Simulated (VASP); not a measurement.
# CrFeO2 (P6_3/mmc) in VASP: a series of runs

One crystal, CrFeO2, is run at these levels: r2SCAN; tasks: single point.

Everything below comes from runs of VASP 6.6.1. Logs are shortened: lines on timing, memory, paths and dates and some standing lists are left out, and cuts for length are marked.

## 1. The crystal as given

It takes space group P6_3/mmc (No. 194, hexagonal). The conventional cell has a = 2.725 Å, b = 2.725 Å, c = 11.805 Å, α = 90.00°, β = 90.00°, γ = 120.00°. Cr (site symmetry -6m2) is surrounded by 2 O at 1.84 Å. Around O (site symmetry 3m) lie 1 Cr at 1.84 Å and 3 Fe at 1.93 Å. Fe (site symmetry -3m) is surrounded by 6 O at 1.93 Å.

The cell was built by a generator and needn't be a form met in nature.

## 2. Single point, r2SCAN

The input, POSCAR:

```
CrFeO2
1.0
    1.3625051157      2.3599280859      0.0000000000
   -1.3625051157      2.3599280859      0.0000000000
    0.0000000000      0.0000000000     11.8048415009
Cr O Fe
2 4 2
Direct
    0.3333333333      0.3333333333      0.2500000000
    0.6666666667      0.6666666667      0.7500000000
    0.3333333333      0.3333333333      0.0940578914
    0.6666666667      0.6666666667      0.5940578914
    0.3333333333      0.3333333333      0.4059421086
    0.6666666667      0.6666666667      0.9059421086
    0.0000000000      0.0000000000      0.0000000000
    0.0000000000      0.0000000000      0.5000000000
```

The input, INCAR.step1:

```
SYSTEM = CrFeO2
PREC     = Accurate       ! precision mode
ENCUT    = 520            ! plane-wave cutoff, eV
ISMEAR   = -1             ! smearing method
SIGMA    = 0.1            ! smearing width, eV
LREAL    = .False.        ! projectors in reciprocal space
LASPH    = .True.         ! aspherical terms in the spheres
NELM     = 100            ! most SCF steps
NBANDS   = 42             ! bands
GGA      = PE             ! functional
ALGO     = Normal         ! electronic algorithm
EDIFF    = 1E-4           ! SCF threshold, eV
LWAVE    = .True.         ! write WAVECAR
LCHARG   = .False.        ! write CHGCAR
```

The input, INCAR.step2:

```
SYSTEM = CrFeO2
PREC     = Accurate       ! precision mode
ENCUT    = 520            ! plane-wave cutoff, eV
EDIFF    = 1E-6           ! SCF threshold, eV
ISMEAR   = -1             ! smearing method
SIGMA    = 0.1            ! smearing width, eV
LREAL    = .False.        ! projectors in reciprocal space
LASPH    = .True.         ! aspherical terms in the spheres
NELM     = 100            ! most SCF steps
ALGO     = Normal         ! electronic algorithm
ISIF     = 2              ! what is computed and relaxed
LWAVE    = .False.        ! write WAVECAR
LCHARG   = .False.        ! write CHGCAR
METAGGA  = R2SCAN         ! meta-GGA
LMIXTAU  = .True.       
NBANDS   = 42             ! bands
ISTART   = 1
```

The input, KPOINTS:

```
Automatic mesh
0
Gamma
  7 7 2
  0 0 0
```

Potentials or basis: VASP PAW PBE potentials, release 64 (Cr_pv, O, Fe).

Command:

```console
cat potpaw_PBE.64/Cr_pv/POTCAR potpaw_PBE.64/O/POTCAR potpaw_PBE.64/Fe/POTCAR > POTCAR
cp INCAR.step1 INCAR
mpirun -np 1 vasp_std > vasp.out
cp INCAR.step2 INCAR
mpirun -np 1 vasp_std > vasp.out
```

OUTCAR:

```text
SYSTEM = CrFeO2
   PREC = Accurate
   ENCUT = 520
   EDIFF = 1E-6
   ISMEAR = -1
   LREAL = .False.
   LASPH = .True.
   NELM = 100
   ISIF = 2
   METAGGA = R2SCAN
   ISTART = 1

 ion  position               nearest neighbor table
   1  0.333  0.333  0.250-   3 1.84   5 1.84
   2  0.667  0.667  0.750-   4 1.84   6 1.84
   3  0.333  0.333  0.094-   1 1.84   7 1.93   7 1.93   7 1.93
   4  0.667  0.667  0.594-   2 1.84   8 1.93   8 1.93   8 1.93
   5  0.333  0.333  0.406-   1 1.84   8 1.93   8 1.93   8 1.93
   6  0.667  0.667  0.906-   2 1.84   7 1.93   7 1.93   7 1.93
   7  0.000  0.000  0.000-   3 1.93   6 1.93   6 1.93   6 1.93   3 1.93   3 1.93
   8  0.000  0.000  0.500-   4 1.93   5 1.93   4 1.93   4 1.93   5 1.93   5 1.93

  LATTYP: Found a hexagonal cell.
 ALAT       =     2.7250102313
 C/A-ratio  =     4.3320356618

  Lattice vectors:

 A1 = (   1.3625051157,  -2.3599280859,   0.0000000000)
 A2 = (   1.3625051157,   2.3599280859,   0.0000000000)
 A3 = (   0.0000000000,   0.0000000000,  11.8048415009)

Analysis of symmetry for initial positions (statically):
=====================================================================
 Subroutine PRICEL returns:
 Original cell was already a primitive cell.

 Routine SETGRP: Setting up the symmetry group for a
 hexagonal supercell.

 Subroutine GETGRP returns: Found 24 space group operations
 (whereof 12 operations were pure point group operations)
 out of a pool of 24 trial point group operations.

The static configuration has the point symmetry D_3d.
 The point group associated with its full space group is D_6h.

Analysis of symmetry for dynamics (positions and initial velocities):
=====================================================================
 Subroutine PRICEL returns:
 Original cell was already a primitive cell.

 Routine SETGRP: Setting up the symmetry group for a
 hexagonal supercell.

 Subroutine GETGRP returns: Found 24 space group operations
 (whereof 12 operations were pure point group operations)
 out of a pool of 24 trial point group operations.

The dynamic configuration has the point symmetry D_3d.
 The point group associated with its full space group is D_6h.

 Subroutine INISYM returns: Found 24 space group operations
 (whereof 12 operations are pure point group operations),
 and found     1 'primitive' translations

----------------------------------------------------------------------------------------

                                     Primitive cell

  volume of cell :      75.9149

  direct lattice vectors                    reciprocal lattice vectors
     1.362505116  2.359928086  0.000000000     0.366971099  0.211870863  0.000000000
    -1.362505116  2.359928086  0.000000000    -0.366971099  0.211870863  0.000000000
     0.000000000  0.000000000 11.804841501     0.000000000  0.000000000  0.084711006

  length of vectors
     2.725010231  2.725010231 11.804841501     0.423741726  0.423741726  0.084711006

  position of ions in fractional coordinates (direct lattice)
     0.333333333  0.333333333  0.250000000
     0.666666667  0.666666667  0.750000000
     0.333333333  0.333333333  0.094057891
     0.666666667  0.666666667  0.594057891
     0.333333333  0.333333333  0.405942109
     0.666666667  0.666666667  0.905942109
     0.000000000  0.000000000  0.000000000
     0.000000000  0.000000000  0.500000000

  ion indices of the primitive-cell ions
   primitive index   ion index
                 1           1
                 2           2
                 3           3
                 4           4
                 5           5
                 6           6
                 7           7
                 8           8

----------------------------------------------------------------------------------------

 KPOINTS: Automatic mesh

Automatic generation of k-mesh.
 Grid dimensions read from file:
 generate k-points for:    7    7    2

 Generating k-lattice:

  Cartesian coordinates                     Fractional coordinates (reciprocal lattice)
     0.052424443  0.030267266  0.000000000     0.142857143  0.000000000  0.000000000
    -0.052424443  0.030267266  0.000000000     0.000000000  0.142857143  0.000000000
     0.000000000  0.000000000  0.042355503     0.000000000  0.000000000  0.500000000

  Length of vectors
     0.060534532  0.060534532  0.042355503

  Shift w.r.t. Gamma in fractional coordinates (k-lattice)
     0.000000000  0.000000000  0.000000000

 Subroutine IBZKPT returns following result:
 ===========================================

 Found     16 irreducible k-points:

 Following reciprocal coordinates:
            Coordinates               Weight
  0.000000  0.000000  0.000000      1.000000
  0.142857  0.000000  0.000000      6.000000
  0.285714  0.000000  0.000000      6.000000
  0.428571  0.000000  0.000000      6.000000
  0.285714  0.142857  0.000000      6.000000
  0.428571  0.142857  0.000000     12.000000
[... 8 lines left out ...]
 -0.428571  0.142857  0.500000      6.000000
 -0.428571  0.285714  0.500000      6.000000
   k-points           NKPTS =     16   k-points in BZ     NKDIM =     16   number of bands    NBANDS=     42
   number of dos      NEDOS =    301   number of ions     NIONS =      8
   total plane-waves  NPLWV =  36000
   dimension x,y,z NGX =    20 NGY =   20 NGZ =   90
   dimension x,y,z NGXF=    40 NGYF=   40 NGZF=  180
   ions per type =               2   4   2
   NGX,Y,Z   is equivalent  to a cutoff of  12.20, 12.20, 12.67 a.u.
   NGXF,Y,Z  is equivalent  to a cutoff of  24.40, 24.40, 25.35 a.u.
 SYSTEM =  CrFeO2
   PREC   = accura    normal or accurate (medium, high low for compatibility)
   ISTART =      1    job   : 0-new  1-cont  2-samecut
   ICHARG =      0    charge: 1-file 2-atom 10-const
   ISPIN  =      1    spin polarized calculation?
   LNONCOLLINEAR =      F non collinear calculations
   LSORBIT =      F    spin-orbit coupling
   LASPH  =      T    aspherical Exc in radial PAW
   ENCUT  =  520.0 eV  38.22 Ry    6.18 a.u.   5.07  5.07 21.95*2*pi/ulx,y,z
   NELM   =    100;   NELMIN=  2; NELMDL=  0     # of ELM steps
   EDIFF  = 0.1E-05   stopping-criterion for ELM
   LREAL  =      F    real-space projection
   EDIFFG = 0.1E-04   stopping-criterion for IOM
   NSW    =      0    number of steps for IOM
   IBRION =     -1    ionic relax: 0-MD 1-quasi-New 2-CG
   NFREE  =      0    steps in history (QN), initial steepest desc. (CG)
   ISIF   =      2    stress and relaxation
   ISYM   =      2    0-nonsym 1-usesym 2-fastsym
   POTIM  = 0.5000    time-step for ionic-motion
   TEBEG  =    0.0;   TEEND  =   0.0 temperature during run
   PSTRESS=    0.0 pullay stress
   NELECT =      64.0000    total number of electrons
   NUPDOWN=      -1.0000    fix difference up-down
   EMIN   =  10.00;   EMAX   =-10.00  energy-range for DOS
   EFERMI =   0.00;   METHOD = LEGACY
   ISMEAR =    -1;   SIGMA  =   0.10  broadening in eV -4-tet -1-fermi 0-gaus
   EFERMI_NEDOS =   21; number of points for ismear=-14 and -15
   IALGO  =     38    algorithm
   IMIX   =      4    mixing-type and parameters
     AMIX     =   0.40;   BMIX     =  1.00
     AMIX_MAG =   1.60;   BMIX_MAG =  1.00
  volume/ion in A,a.u.               =       9.49        64.04
  Fermi-wavevector in a.u.,A,eV,Ry     =   1.546533  2.922523 32.541920  2.391764
  Thomas-Fermi vector in A             =   2.651755
   LORBIT       =      0    0 simple, 1 ext, 2 COOP (PROOUT), +10 PAW based schemes
   METAGGA = R2SCAN    functional components
   LHFCALC =     F    Hartree Fock is set to
   AEXX    =    0.0000 exact exchange contribution
   IVDW    =     0    specifies the selected vdW correction
   LEPSILON=     F    determine dielectric tensor
   LRPA    =     F    only Hartree local field effects (RPA)
 non-spin polarized calculation
  energy-cutoff  :      520.00
  volume of cell :       75.91
 maximum number of plane-waves:      2069
   NGX = 11   NGY = 11   NGZ = 43

 number of electron      64.0000027 magnetization

 Free energy of the ion-electron system (eV)
  ---------------------------------------------------
  ext. energy  EPLUGINS =         0.00000000
  ---------------------------------------------------
  free energy    TOTEN  =       -89.43709338 eV

  energy without entropy =      -89.16099247  energy(sigma->0) =      -89.29904293

 E-fermi :   7.1270     XC(G=0): -13.4596

 val. band max:        7.0421611088   @ k =  -0.4286   0.1429   0.0000
 cond. band min:       7.1491759307   @ k =  -0.4286   0.2857   0.0000
 fundamental gap:      0.1070148220
 Fermi energy:         7.1269694346

 k-point     1 :       0.0000    0.0000    0.0000
  band No.  band energies     occupation
      1     -38.3792      2.00000
      2     -38.3790      2.00000
      3     -37.4966      2.00000
      4     -37.4966      2.00000
      5     -37.4965      2.00000
      6     -37.4965      2.00000
[... 34 lines left out ...]
     41      10.0083      0.00000
     42      10.1489      0.00000

 k-point     2 :       0.1429    0.0000    0.0000
  band No.  band energies     occupation
      1     -38.3699      2.00000
      2     -38.3697      2.00000
      3     -37.5661      2.00000
      4     -37.5661      2.00000
      5     -37.5128      2.00000
      6     -37.5128      2.00000
[... 34 lines left out ...]
     41       9.9773      0.00000
     42      10.1486      0.00000

 k-point     3 :       0.2857    0.0000    0.0000
  band No.  band energies     occupation
      1     -38.3489      2.00000
      2     -38.3489      2.00000
      3     -37.7206      2.00000
      4     -37.7206      2.00000
      5     -37.5493      2.00000
      6     -37.5493      2.00000
[... 34 lines left out ...]
     41       9.6210      0.00000
     42      10.1505      0.00000

 k-point     4 :       0.4286    0.0000    0.0000
  band No.  band energies     occupation
      1     -38.3322      2.00000
      2     -38.3321      2.00000
      3     -37.8427      2.00000
      4     -37.8427      2.00000
      5     -37.5784      2.00000
      6     -37.5784      2.00000
[... 484 lines left out ...]
     41       9.6755      0.00000
     42       9.6755      0.00000

 k-point    15 :      -0.4286    0.1429    0.5000
  band No.  band energies     occupation
      1     -38.3275      2.00000
      2     -38.3275      2.00000
      3     -37.8376      2.00000
      4     -37.8376      2.00000
      5     -37.6262      2.00000
      6     -37.6262      2.00000
[... 34 lines left out ...]
     41       9.9343      0.00000
     42       9.9343      0.00000

 k-point    16 :      -0.4286    0.2857    0.5000
  band No.  band energies     occupation
      1     -38.3254      2.00000
      2     -38.3254      2.00000
      3     -37.7887      2.00000
      4     -37.7887      2.00000
      5     -37.6948      2.00000
      6     -37.6948      2.00000
[... 34 lines left out ...]
     41       9.9041      0.00000
     42       9.9041      0.00000

------------------------ aborting loop because EDIFF is reached ----------------------------------------

  FORCE on cell =-STRESS in cart. coord.  units (eV):
  Direction    XX          YY          ZZ          XY          YZ          ZX
  --------------------------------------------------------------------------------------
  -------------------------------------------------------------------------------------
  Total        0.9695515      0.9695515      0.9366719      0.0000000      0.0000000      0.0000000
  in kB       20.4622968     20.4622968     19.7683758      0.0000000      0.0000000      0.0000000
  external PRESSURE =      20.2309898 kB  Pullay stress =       0.0000000 kB

 VOLUME and BASIS-vectors are now :
 -----------------------------------------------------------------------------
  energy-cutoff  :      520.00
  volume of cell :       75.91
      direct lattice vectors                 reciprocal lattice vectors
     1.362505116  2.359928086  0.000000000     0.366971099  0.211870863  0.000000000
    -1.362505116  2.359928086  0.000000000    -0.366971099  0.211870863  0.000000000
     0.000000000  0.000000000 11.804841501     0.000000000  0.000000000  0.084711006

 POSITION                                       TOTAL-FORCE (eV/Angst)
 -----------------------------------------------------------------------------------
      0.00000      1.57329      2.95121         0.000000      0.000000      0.000000
      0.00000      3.14657      8.85363        -0.000000      0.000000      0.000000
      0.00000      1.57329      1.11034        -0.000000     -0.000000      0.167390
      0.00000      3.14657      7.01276        -0.000000     -0.000000      0.167390
      0.00000      1.57329      4.79208        -0.000000     -0.000000     -0.167390
      0.00000      3.14657     10.69450        -0.000000      0.000000     -0.167390
      0.00000      0.00000      0.00000        -0.000000     -0.000000      0.000000
      0.00000      0.00000      5.90242        -0.000000     -0.000000      0.000000
 -----------------------------------------------------------------------------------
    total drift:                               -0.000000     -0.000000     -0.000000

  FREE ENERGIE OF THE ION-ELECTRON SYSTEM (eV)
  ---------------------------------------------------
  free  energy   TOTEN  =       -89.4370933813 eV

  energy  without entropy=      -89.1609924721  energy(sigma->0) =      -89.29904293
```

It took 4.3 min on 1 thread of Intel Xeon 6975P-C (Granite Rapids), shared host; peak memory 0.21 GiB.

What came out:

* Free energy: -89.4371 eV
* Pressure: 2.0 GPa
* Largest force: 0.167 eV/Å
* Band gap on the k mesh: none (metal or under the smearing width)

Forces on the atoms (eV/Å):
```
Cr   0.000  0.000  0.000
Cr   0.000  0.000  0.000
O    0.000  0.000  0.167
O    0.000  0.000  0.167
O    0.000  0.000 -0.167
O    0.000  0.000 -0.167
Fe   0.000  0.000  0.000
Fe   0.000  0.000  0.000
```

Levels at points of the mesh, in eV from the Fermi level:
```
           k point  band 29  band 30  band 31  band 32  band 33  band 34  band 35  band 36
(0.00, 0.00, 0.00)    -1.23    -0.75    -0.33    -0.33    -0.32    -0.32     0.47     0.47
(0.00, 0.00, 0.50)    -0.95    -0.95    -0.32    -0.32    -0.32    -0.32     0.83     0.83
```

Caveat: the k mesh is coarse (spacing up to 0.38 Å⁻¹), so the values aren't converged; the PAW data sets were made with another functional, which shifts forces and pressure a little; the run has no spin polarisation; semilocal functionals often make such compounds metallic where correlation or magnetic order opens a gap, which also shifts bond lengths.

(Continued in part 2 of 2.)
